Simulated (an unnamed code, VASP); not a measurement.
# Cross-check of GeF2 between VASP and the unnamed code, part 2 of 2

One calculation is typed for both programs; each brings its own data sets. How far apart do they land? The structure shown is the end of the unnamed-code relaxation below.

VASP 6.6.1 and the unnamed code.

So far. Step 3 (VASP: single point, PBE, pair 1): The run ends at a pressure of 0.04 GPa, with forces up to 0.0095 eV/Å.

### Step 6. VASP: single point, PBE, pair 2 (continued)

Level of this step: PBE; plane waves and PAW (Ge_d, F) (VASP).

Numbers of over 12 decimals in the logs are rounded to 6 here.

OUTCAR, selected parts (step 6):

```text
  Total        0.0764179      0.2312826     -0.0748338      0.0000000      0.0022097      0.0000000
  in kB        0.4007489      1.2128872     -0.3924418      0.0000000      0.0115880      0.0000000
  external PRESSURE =       0.4070648 kB  Pullay stress =       0.0000000 kB

 POSITION                                       TOTAL-FORCE (eV/Angst)
 -----------------------------------------------------------------------------------
      0.00000      0.00000     10.00000        -0.000000      0.000000     -0.000000
      0.00000      2.05587     10.98904         0.000000      0.000817      0.009456
      1.79659      1.02480      9.01096        -0.000000     -0.000817     -0.009456
 -----------------------------------------------------------------------------------
    total drift:                                0.000000     -0.000002      0.000446

  FREE ENERGIE OF THE ION-ELECTRON SYSTEM (eV)
  ---------------------------------------------------
  free  energy   TOTEN  =       -13.7230295938 eV

  energy  without entropy=      -13.7230295938  energy(sigma->0) =      -13.72302959

[... 1 part as in an earlier step ...]

[... 2 further parts left out ...]
[key lines of the parts left out:]
E-fermi :  -4.3602
```

The run ends at a pressure of 0.04 GPa, with forces up to 0.0095 eV/Å.

### Step 7. Differences

The two programs side by side:

```csv
quantity,unnamed code,VASP,difference
gap on the k mesh (eV),2.683,2.679,+0.004
```

The largest component of a force difference here is 9 meV/Å. A gap on the mesh is an upper bound, since the band edges may lie between its points. Where the cell holds vacuum, a pressure given here is an average over it and none of the material.

### Step 8. The unnamed code: relaxation, PBE

This run makes the geometry at which the two programs are then compared.

The structure compared here is the end of the unnamed-code relaxation.

input.yaml reads:

```yaml
crystal:
  lattice:
    - [3.6291131142, 0.0, 0.0]
    - [-1.8145565571, 3.1117862873, 0.0]
    - [0.0, 0.0, 27.6]
  atoms:
    - { symbol: Ge, position: [0.0, 0.0, 0.3623188406] }
    - { symbol: F, position: [0.3333333333, 0.6666666667, 0.3976909481] }
    - { symbol: F, position: [0.6666666667, 0.3333333333, 0.3269467331] }
  periodic: [true, true, false]
kpoints:
  mp_grid: { grid: [9, 9, 1] }
hamiltonian:
  xc: pbe
  pseudopotentials: { kind: paw, paw: { folder: soft_1 } }
scf:
  occupations: { method: fixed }
output:
  forces: true
  stress: true
  eigenvalues: true
relax:
  adjacent_minimum: "off"
  f_tol: 0.001
  max_steps: 60
```

Run with:

```console
> dft run input.yaml --threads 4 --pin off --max-ram 16384MiB --backend cpu --events-out ev --progress --plain --runs-dir out
```

The program printed:

```text
[...]
Crystal: 3 atoms, lattice volume = 311.687 Å³
Basis set: ecut = 420 eV, 5997 PW (Γ), exchange–correlation on 50×50×384 points (8 copies of the dense FFT grid, shifted against one another)
Bands: 18, of which v1, the nominal top of the filled ones, is band 14 counted from 1 (13 counted from 0)
Symmetry: 4 space group operations
[...]
--- Relaxed structure (4 steps of the walk, 4 accepted, 0 SCFs on fresh bases) ---
  F+E_penalty+E_count = -5911.72389128 eV   max|allowed force component| = 3.754e-4 eV/Å
  cell:  # Å, volume = 311.6875 Å³
    - [3.6291131142, 0.0, 0.0]
    - [-1.8145565571, 3.1117862873, 0.0]
    - [0.0, 0.0, 27.6]
  atoms:
    - { symbol: Ge, position: [0, 0, 0.362319] }
    - { symbol: F, position: [0.333557, 0.667115, 0.397236] }
    - { symbol: F, position: [0.666443, 0.332885, 0.327401] }
[key lines of the parts left out:]
SCF converged after 4 iterations
Free energy (F): -5911.723891 eV
Fermi energy:    -6.871668 eV
P = ½ c Tr σ = -0.2489 N/m
```

Run time: 8.4 s. Hardware: 4 threads of Arm Neoverse V1, shared host; peak memory 0.61 GiB.

### Step 9. VASP: single point, PBE, pair 3

The same cell, functional and mesh now go to VASP, with its own data sets.

INCAR reads:

```
SYSTEM = GeF2
PREC = Accurate
ENCUT = 520
EDIFF = 1E-06
NELM = 120
ISMEAR = 0
SIGMA = 0.01
LREAL = .FALSE.
ALGO = Normal
GGA = PE
NBANDS = 20
LORBIT = 11
LWAVE = .FALSE.
LCHARG = .FALSE.
ISIF = 2
LDIPOL = .TRUE.
IDIPOL = 3
DIPOL = 0.5 0.5 0.362
LVHAR = .TRUE.
LASPH = .TRUE.
GGA_COMPAT = .FALSE.
EFERMI = MIDGAP
NELMDL = -8
KPAR = 2
```

POSCAR reads:

```
GeF2
1.0
    3.6291131142      0.0000000000      0.0000000000
   -1.8145565571      3.1117862873      0.0000000000
    0.0000000000      0.0000000000     27.6000000000
Ge F
1 2
Direct
    0.0000000000      0.0000000000      0.3623188406
    0.3335572977      0.6671145954      0.3972363634
    0.6664427023      0.3328854046      0.3274013178
```

KPOINTS reads:

```
Automatic mesh
0
Gamma
9 9 1
0 0 0
```

The projector-augmented-wave data sets are Ge_d and F (PBE family, release 64).

Run with:

```console
> mpirun -np 2 vasp_std
```

The program printed:

```text
[... set-up lines as in an earlier step ...]
 entering main loop
       N       E                     dE             d eps       ncg     rms          rms(c)
DAV:   1     0.273676987282E+03    0.27368E+03   -0.12188E+04  1096   0.129E+03
DAV:   2     0.300412418004E+02   -0.24364E+03   -0.23425E+03  1392   0.297E+02
DAV:   3    -0.142735262488E+02   -0.44315E+02   -0.43707E+02  1308   0.150E+02
DAV:   4    -0.155065623712E+02   -0.12330E+01   -0.12305E+01  1380   0.328E+01
[...]
DAV:  21    -0.137239718049E+02   -0.41520E-05   -0.94871E-08   960   0.207E-03    0.132E-04
DAV:  22    -0.137239731101E+02   -0.13051E-05   -0.18356E-08   984   0.137E-03    0.975E-05
DAV:  23    -0.137239735032E+02   -0.39311E-06   -0.29886E-09   812   0.530E-04
   1 F= -.13723974E+02 E0= -.13723974E+02  d E =0.000000E+00
```

From OUTCAR (step 9):

```text
  Total       -0.2763156     -0.1231115     -0.0767073      0.0000000      0.0011416      0.0000000
  in kB       -1.4203542     -0.6328341     -0.3943009      0.0000000      0.0058684      0.0000000
  external PRESSURE =      -0.8158298 kB  Pullay stress =       0.0000000 kB

 POSITION                                       TOTAL-FORCE (eV/Angst)
 -----------------------------------------------------------------------------------
      0.00000      0.00000     10.00000         0.000000      0.000000      0.000000
     -0.00000      2.07592     10.96372         0.000000      0.000395      0.008084
      1.81456      1.03587      9.03628         0.000000     -0.000395     -0.008084
 -----------------------------------------------------------------------------------
    total drift:                               -0.000001      0.000013      0.000181

  FREE ENERGIE OF THE ION-ELECTRON SYSTEM (eV)
  ---------------------------------------------------
  free  energy   TOTEN  =       -13.7239735032 eV

  energy  without entropy=      -13.7239735032  energy(sigma->0) =      -13.72397350

[... 1 part as in an earlier step ...]

[... 2 further parts left out ...]
[key lines of the parts left out:]
E-fermi :  -4.3686
```

The run ends at a pressure of -0.08 GPa, with forces up to 0.0081 eV/Å.

### Step 10. Side by side

The two programs side by side:

```csv
quantity,unnamed code,VASP,difference
gap on the k mesh (eV),2.709,2.704,+0.005
```

The largest component of a force difference here is 8 meV/Å. A gap on the mesh is an upper bound, since the band edges may lie between its points. Where the cell holds vacuum, a pressure given here is an average over it and none of the material.

### Step 11. Results

| Item | Value |
| --- | --- |
| difference in gap on the k mesh (single point, PBE, pair 1) | 0.0045 eV |
| difference in gap on the k mesh (single point, PBE, pair 2) | 0.0045 eV |
| difference in gap on the k mesh (single point, PBE, pair 3) | 0.0045 eV |

**Reading.** The difference in gap on the k mesh is 0.0045 eV (single point, PBE, pair 3), within the 0.08 eV picked in this series as the mark of a large difference. 13 further pairs of this series are not shown here. Such differences can come from data sets, numerical settings and the points named under the comparisons, not from the functional's error against experiment.

[Lines on the potential files, build, host, timing and source positions are cut from VASP's logs without a mark.]

[Logs are printed without paths, hosts, clocks, repeated set-up lines and the standing remarks that a program may print on its own settings, such as how far it seeks lower states.]

[Hosts, paths, dates, database ids (printed as entryN), source tags and the programs' standing remarks are cut or masked in the printed files.]

[VASP runs that did not converge can be left out without a line of their own.]
